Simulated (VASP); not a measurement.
# SrGe3Pt (Pm-3m) in VASP: notebook

Runs on SrGe3Pt. Level: r2SCAN. Tasks: single point.

Program: VASP 6.6.1. These are calculated values, not measurements. Logs are shortened: lines on timing, memory, paths and dates and some standing lists are left out, and cuts for length are marked.

## (1) The cell of the first run

The structure is cubic, space group Pm-3m (No. 221). The conventional cell has a = 4.649 Å, b = 4.649 Å, c = 4.649 Å, α = 90.00°, β = 90.00°, γ = 90.00°. Sr (site symmetry m-3m) has 12 Ge at 3.29 Å and 8 Pt at 4.03 Å within 4.3 Å. Ge (site symmetry 4/mmm) has 2 Pt at 2.32 Å within 3.1 Å. Pt (site symmetry m-3m) has 6 Ge at 2.32 Å within 3.1 Å.

## (2) Single point, r2SCAN

Contents of POSCAR:

```
SrGe3Pt
1.0
    4.6487605968      0.0000000000      0.0000000000
    0.0000000000      4.6487605968      0.0000000000
    0.0000000000      0.0000000000      4.6487605968
Sr Ge Pt
1 3 1
Direct
    0.0000000000      0.0000000000      0.0000000000
    0.0000000000      0.5000000000      0.5000000000
    0.5000000000      0.0000000000      0.5000000000
    0.5000000000      0.5000000000      0.0000000000
    0.5000000000      0.5000000000      0.5000000000
```

Contents of INCAR.step1:

```
SYSTEM = SrGe3Pt
PREC = Accurate
ENCUT = 520
ISMEAR = 0
SIGMA = 0.1
LREAL = .False.
LASPH = .True.
NELM = 60
NBANDS = 39
GGA = PE
ALGO = Normal
EDIFF = 1E-4
LWAVE = .True.
LCHARG = .False.
```

Contents of INCAR.step2:

```
SYSTEM = SrGe3Pt
PREC = Accurate
ENCUT = 520
EDIFF = 1E-6
ISMEAR = 0
SIGMA = 0.1
LREAL = .False.
LASPH = .True.
NELM = 60
ALGO = Normal
ISIF = 2
LWAVE = .False.
LCHARG = .False.
METAGGA = R2SCAN
LMIXTAU = .True.
NBANDS = 39
ISTART = 1
```

Contents of KPOINTS:

```
regular mesh
0
Gamma
  4 4 4
  0 0 0
```

Potentials or basis: VASP PAW PBE potentials, release 64 (Sr_sv, Ge_d, Pt).

Run with:

```sh
$ cat potpaw_PBE.64/Sr_sv/POTCAR potpaw_PBE.64/Ge_d/POTCAR potpaw_PBE.64/Pt/POTCAR > POTCAR
$ cp INCAR.step1 INCAR
$ mpirun -np 1 vasp_std > vasp.out
$ cp INCAR.step2 INCAR
$ mpirun -np 1 vasp_std > vasp.out
```

OUTCAR:

```text
SYSTEM = SrGe3Pt
   PREC = Accurate
   ENCUT = 520
   EDIFF = 1E-6
   ISMEAR = 0
   LREAL = .False.
   LASPH = .True.
   NELM = 60
   ISIF = 2
   METAGGA = R2SCAN
   ISTART = 1

 ion  position               nearest neighbor table
   1  0.000  0.000  0.000-   2 3.29   3 3.29   4 3.29   2 3.29   3 3.29   2 3.29   4 3.29   2 3.29
                             3 3.29   4 3.29   3 3.29   4 3.29   5 4.03   5 4.03   5 4.03   5 4.03
   2  0.000  0.500  0.500-   5 2.32   5 2.32   1 3.29   1 3.29   1 3.29   1 3.29
   3  0.500  0.000  0.500-   5 2.32   5 2.32   1 3.29   1 3.29   1 3.29   1 3.29
   4  0.500  0.500  0.000-   5 2.32   5 2.32   1 3.29   1 3.29   1 3.29   1 3.29
   5  0.500  0.500  0.500-   2 2.32   3 2.32   4 2.32   4 2.32   3 2.32   2 2.32   1 4.03   1 4.03
                             1 4.03   1 4.03   1 4.03   1 4.03   1 4.03   1 4.03

  LATTYP: Found a simple cubic cell.
 ALAT       =     4.6487605968

  Lattice vectors:

 A1 = (   4.6487605968,   0.0000000000,   0.0000000000)
 A2 = (   0.0000000000,   4.6487605968,   0.0000000000)
 A3 = (   0.0000000000,   0.0000000000,   4.6487605968)

Analysis of symmetry for initial positions (statically):
=====================================================================
 Subroutine PRICEL returns:
 Original cell was already a primitive cell.

 Routine SETGRP: Setting up the symmetry group for a
 simple cubic supercell.

 Subroutine GETGRP returns: Found 48 space group operations
 (whereof 48 operations were pure point group operations)
 out of a pool of 48 trial point group operations.

The static configuration has the point symmetry O_h .

Analysis of symmetry for dynamics (positions and initial velocities):
=====================================================================
 Subroutine PRICEL returns:
 Original cell was already a primitive cell.

 Routine SETGRP: Setting up the symmetry group for a
 simple cubic supercell.

 Subroutine GETGRP returns: Found 48 space group operations
 (whereof 48 operations were pure point group operations)
 out of a pool of 48 trial point group operations.

The dynamic configuration has the point symmetry O_h .

 Subroutine INISYM returns: Found 48 space group operations
 (whereof 48 operations are pure point group operations),
 and found     1 'primitive' translations

----------------------------------------------------------------------------------------

                                     Primitive cell

  volume of cell :     100.4642

  direct lattice vectors                    reciprocal lattice vectors
     4.648760597  0.000000000  0.000000000     0.215111099  0.000000000  0.000000000
     0.000000000  4.648760597  0.000000000     0.000000000  0.215111099  0.000000000
     0.000000000  0.000000000  4.648760597     0.000000000  0.000000000  0.215111099

  length of vectors
     4.648760597  4.648760597  4.648760597     0.215111099  0.215111099  0.215111099

  position of ions in fractional coordinates (direct lattice)
     0.000000000  0.000000000  0.000000000
     0.000000000  0.500000000  0.500000000
     0.500000000  0.000000000  0.500000000
     0.500000000  0.500000000  0.000000000
     0.500000000  0.500000000  0.500000000

  ion indices of the primitive-cell ions
   primitive index   ion index
                 1           1
                 2           2
                 3           3
                 4           4
                 5           5

----------------------------------------------------------------------------------------

 KPOINTS: regular mesh

Automatic generation of k-mesh.
 Grid dimensions read from file:
 generate k-points for:    4    4    4

 Generating k-lattice:

  Cartesian coordinates                     Fractional coordinates (reciprocal lattice)
     0.053777775  0.000000000  0.000000000     0.250000000  0.000000000  0.000000000
     0.000000000  0.053777775  0.000000000     0.000000000  0.250000000  0.000000000
     0.000000000  0.000000000  0.053777775     0.000000000  0.000000000  0.250000000

  Length of vectors
     0.053777775  0.053777775  0.053777775

  Shift w.r.t. Gamma in fractional coordinates (k-lattice)
     0.000000000  0.000000000  0.000000000

 Subroutine IBZKPT returns following result:
 ===========================================

 Found     10 irreducible k-points:

 Following reciprocal coordinates:
            Coordinates               Weight
  0.000000  0.000000  0.000000      1.000000
  0.250000  0.000000  0.000000      6.000000
  0.500000  0.000000  0.000000      3.000000
  0.250000  0.250000  0.000000     12.000000
  0.500000  0.250000  0.000000     12.000000
  0.500000  0.500000  0.000000      3.000000
  0.250000  0.250000  0.250000      8.000000
  0.500000  0.250000  0.250000     12.000000
  0.500000  0.500000  0.250000      6.000000
  0.500000  0.500000  0.500000      1.000000
   k-points           NKPTS =     10   k-points in BZ     NKDIM =     10   number of bands    NBANDS=     39
   number of dos      NEDOS =    301   number of ions     NIONS =      5
   total plane-waves  NPLWV =  46656
   dimension x,y,z NGX =    36 NGY =   36 NGZ =   36
   dimension x,y,z NGXF=    72 NGYF=   72 NGZF=   72
   ions per type =               1   3   1
   NGX,Y,Z   is equivalent  to a cutoff of  12.87, 12.87, 12.87 a.u.
   NGXF,Y,Z  is equivalent  to a cutoff of  25.75, 25.75, 25.75 a.u.
 SYSTEM =  SrGe3Pt
   PREC   = accura    normal or accurate (medium, high low for compatibility)
   ISTART =      1    job   : 0-new  1-cont  2-samecut
   ICHARG =      0    charge: 1-file 2-atom 10-const
   ISPIN  =      1    spin polarized calculation?
   LNONCOLLINEAR =      F non collinear calculations
   LSORBIT =      F    spin-orbit coupling
   LASPH  =      T    aspherical Exc in radial PAW
   ENCUT  =  520.0 eV  38.22 Ry    6.18 a.u.   8.64  8.64  8.64*2*pi/ulx,y,z
   NELM   =     60;   NELMIN=  2; NELMDL=  0     # of ELM steps
   EDIFF  = 0.1E-05   stopping-criterion for ELM
   LREAL  =      F    real-space projection
   EDIFFG = 0.1E-04   stopping-criterion for IOM
   NSW    =      0    number of steps for IOM
   IBRION =     -1    ionic relax: 0-MD 1-quasi-New 2-CG
   NFREE  =      0    steps in history (QN), initial steepest desc. (CG)
   ISIF   =      2    stress and relaxation
   ISYM   =      2    0-nonsym 1-usesym 2-fastsym
   POTIM  = 0.5000    time-step for ionic-motion
   TEBEG  =    0.0;   TEEND  =   0.0 temperature during run
   PSTRESS=    0.0 pullay stress
   NELECT =      62.0000    total number of electrons
   NUPDOWN=      -1.0000    fix difference up-down
   EMIN   =  10.00;   EMAX   =-10.00  energy-range for DOS
   EFERMI =   0.00;   METHOD = LEGACY
   ISMEAR =     0;   SIGMA  =   0.10  broadening in eV -4-tet -1-fermi 0-gaus
   EFERMI_NEDOS =   21; number of points for ismear=-14 and -15
   IALGO  =     38    algorithm
   IMIX   =      4    mixing-type and parameters
     AMIX     =   0.40;   BMIX     =  1.00
     AMIX_MAG =   1.60;   BMIX_MAG =  1.00
  volume/ion in A,a.u.               =      20.09       135.59
  Fermi-wavevector in a.u.,A,eV,Ry     =   1.393803  2.633907 26.431877  1.942688
  Thomas-Fermi vector in A             =   2.517414
   LORBIT       =      0    0 simple, 1 ext, 2 COOP (PROOUT), +10 PAW based schemes
   METAGGA = R2SCAN    functional components
   LHFCALC =     F    Hartree Fock is set to
   AEXX    =    0.0000 exact exchange contribution
   IVDW    =     0    specifies the selected vdW correction
   LEPSILON=     F    determine dielectric tensor
   LRPA    =     F    only Hartree local field effects (RPA)
 non-spin polarized calculation
 Gauss-broadening in eV      SIGMA  =   0.10
  energy-cutoff  :      520.00
  volume of cell :      100.46
 maximum number of plane-waves:      2730
 NGX is ok and might be reduce to    36
   NGX = 17   NGY = 17   NGZ = 17

 number of electron      62.0000032 magnetization

 Free energy of the ion-electron system (eV)
  ---------------------------------------------------
  ext. energy  EPLUGINS =         0.00000000
  ---------------------------------------------------
  free energy    TOTEN  =      -106.89836130 eV

  energy without entropy =     -106.89264911  energy(sigma->0) =     -106.89550520

 E-fermi :   6.9995     XC(G=0): -11.9443

 val. band max:        6.9894143711   @ k =   0.5000   0.5000   0.0000
 cond. band min:       7.2066545257   @ k =   0.5000   0.5000   0.0000
 fundamental gap:      0.2172401546
 Fermi energy:         6.9994930849

 k-point     1 :       0.0000    0.0000    0.0000
  band No.  band energies     occupation
      1     -29.9237      2.00000
      2     -18.9271      2.00000
      3     -18.9103      2.00000
      4     -18.9103      2.00000
      5     -18.8564      2.00000
      6     -18.8564      2.00000
[... 31 lines left out ...]
     38      10.2430      0.00000
     39      10.2430      0.00000

 k-point     2 :       0.2500    0.0000    0.0000
  band No.  band energies     occupation
      1     -29.9225      2.00000
      2     -18.9227      2.00000
      3     -18.9101      2.00000
      4     -18.8885      2.00000
      5     -18.8554      2.00000
      6     -18.8430      2.00000
[... 31 lines left out ...]
     38      10.6349      0.00000
     39      11.8235      0.00000

 k-point     3 :       0.5000    0.0000    0.0000
  band No.  band energies     occupation
      1     -29.9213      2.00000
      2     -18.9221      2.00000
      3     -18.9100      2.00000
      4     -18.8628      2.00000
      5     -18.8543      2.00000
      6     -18.8172      2.00000
[... 31 lines left out ...]
     38      11.2887      0.00000
     39      14.0041      0.00000

 k-point     4 :       0.2500    0.2500    0.0000
  band No.  band energies     occupation
      1     -29.9214      2.00000
      2     -18.9172      2.00000
      3     -18.8912      2.00000
      4     -18.8868      2.00000
      5     -18.8439      2.00000
      6     -18.8401      2.00000
[... 31 lines left out ...]
     38      11.5415      0.00000
     39      11.6030      0.00000
[... 166 lines left out ...]
     38      11.8463      0.00000
     39      12.8573      0.00000

 k-point     9 :       0.5000    0.5000    0.2500
  band No.  band energies     occupation
      1     -29.9182      2.00000
      2     -18.8898      2.00000
      3     -18.8645      2.00000
      4     -18.8645      2.00000
      5     -18.8161      2.00000
      6     -18.8161      2.00000
[... 31 lines left out ...]
     38      12.3693      0.00000
     39      13.2837      0.00000

 k-point    10 :       0.5000    0.5000    0.5000
  band No.  band energies     occupation
      1     -29.9173      2.00000
      2     -18.8648      2.00000
      3     -18.8648      2.00000
      4     -18.8648      2.00000
      5     -18.8166      2.00000
      6     -18.8166      2.00000
[... 31 lines left out ...]
     38      12.0847      0.00000
     39      12.0892      0.00000

------------------------ aborting loop because EDIFF is reached ----------------------------------------

  FORCE on cell =-STRESS in cart. coord.  units (eV):
  Direction    XX          YY          ZZ          XY          YZ          ZX
  --------------------------------------------------------------------------------------
  -------------------------------------------------------------------------------------
  Total       14.3567969     14.3567969     14.3567969      0.0000000     -0.0000000     -0.0000000
  in kB      228.9584065    228.9584065    228.9584065      0.0000000     -0.0000000     -0.0000000
  external PRESSURE =     228.9584065 kB  Pullay stress =       0.0000000 kB

 VOLUME and BASIS-vectors are now :
 -----------------------------------------------------------------------------
  energy-cutoff  :      520.00
  volume of cell :      100.46
      direct lattice vectors                 reciprocal lattice vectors
     4.648760597  0.000000000  0.000000000     0.215111099  0.000000000  0.000000000
     0.000000000  4.648760597  0.000000000     0.000000000  0.215111099  0.000000000
     0.000000000  0.000000000  4.648760597     0.000000000  0.000000000  0.215111099

 POSITION                                       TOTAL-FORCE (eV/Angst)
 -----------------------------------------------------------------------------------
      0.00000      0.00000      0.00000         0.000000      0.000000      0.000000
      0.00000      2.32438      2.32438         0.000000      0.000000      0.000000
      2.32438      0.00000      2.32438         0.000000      0.000000      0.000000
      2.32438      2.32438      0.00000         0.000000      0.000000      0.000000
      2.32438      2.32438      2.32438         0.000000      0.000000      0.000000
 -----------------------------------------------------------------------------------
    total drift:                                0.000000      0.000000      0.000000

  FREE ENERGIE OF THE ION-ELECTRON SYSTEM (eV)
  ---------------------------------------------------
  free  energy   TOTEN  =      -106.8983612973 eV

  energy  without entropy=     -106.8926491056  energy(sigma->0) =     -106.89550520
```

Run time: 4.2 min. Hardware: 1 thread of Intel Xeon 8259CL, shared host; peak memory 0.23 GiB.

What came out:

| Item | Value |
| --- | --- |
| Free energy | -106.8984 eV |
| Pressure | 22.9 GPa |
| Band gap on the k mesh | zero (bands 31 and 32 overlap by 0.70 eV) |

Caveat: the cell stands under pressure; the PAW data sets were made with another functional, which shifts forces and pressure a little; spin-orbit coupling is left out, which moves the levels of the heavy elements.

## (3) Single point, r2SCAN

This run uses another cell than the first one, of 24.60 Å³/atom.

Changes to POSCAR since step 2:

```diff
@@ -2,5 +2,5 @@
 1.0
-    4.6487605968      0.0000000000      0.0000000000
-    0.0000000000      4.6487605968      0.0000000000
-    0.0000000000      0.0000000000      4.6487605968
+    4.9734225088      0.0000000000      0.0000000000
+    0.0000000000      4.9734225088      0.0000000000
+    0.0000000000      0.0000000000      4.9734225088
 Sr Ge Pt
```

Contents of INCAR.step1:

```
SYSTEM = SrGe3Pt
ALGO = Normal
EDIFF = 1E-4
ENCUT = 520
GGA = PE
ISMEAR = 0
LASPH = .True.
LCHARG = .False.
LREAL = .False.
LWAVE = .True.
NBANDS = 39
NELM = 60
PREC = Accurate
SIGMA = 0.1
```

Contents of INCAR.step2:

```
SYSTEM = SrGe3Pt
ALGO = Normal
EDIFF = 1E-6
ENCUT = 520
ISIF = 2
ISMEAR = 0
ISTART = 1
LASPH = .True.
LCHARG = .False.
LMIXTAU = .True.
LREAL = .False.
LWAVE = .False.
METAGGA = R2SCAN
NBANDS = 39
NELM = 60
PREC = Accurate
SIGMA = 0.1
```

Contents of KPOINTS:

```
k-points
0
Gamma
  4 4 4
  0 0 0
```

Potentials or basis: VASP PAW PBE potentials, release 64 (Sr_sv, Ge_d, Pt).

Run with:

```sh
$ cat potpaw_PBE.64/Sr_sv/POTCAR potpaw_PBE.64/Ge_d/POTCAR potpaw_PBE.64/Pt/POTCAR > POTCAR
$ cp INCAR.step1 INCAR
$ mpirun -np 1 vasp_std > vasp.out
$ cp INCAR.step2 INCAR
$ mpirun -np 1 vasp_std > vasp.out
```

Run time: 6.2 min. Hardware: 1 thread of Intel Xeon 8259CL, shared host; peak memory 0.28 GiB.

The run converged. Its results:

| Property | Result |
| --- | --- |
| Free energy | -108.2644 eV |
| Pressure | 0.2 GPa |
| Band gap on the k mesh | zero (bands 31 and 32 overlap by 1.04 eV) |

Levels at points of the mesh, in eV from the Fermi level:
```csv
k point,band 28,band 29,band 30,band 31,band 32,band 33,band 34,band 35
"(0.00, 0.00, 0.00)",-3.17,-1.55,-1.55,0.75,0.95,0.95,0.95,2.53
"(0.50, 0.00, 0.00)",-2.73,-1.27,-1.14,-0.96,0.59,1.06,1.06,1.59
"(0.50, 0.50, 0.00)",-1.49,-1.38,-0.34,-0.34,-0.29,0.48,0.48,2.83
"(0.50, 0.50, 0.50)",-5.16,-0.79,-0.79,-0.79,2.40,3.58,3.58,3.58
```

Caveat: the PAW data sets were made with another functional, which shifts forces and pressure a little; spin-orbit coupling is left out, which moves the levels of the heavy elements.

The gap in the log of VASP goes by the Fermi energy; the results here count the filled bands.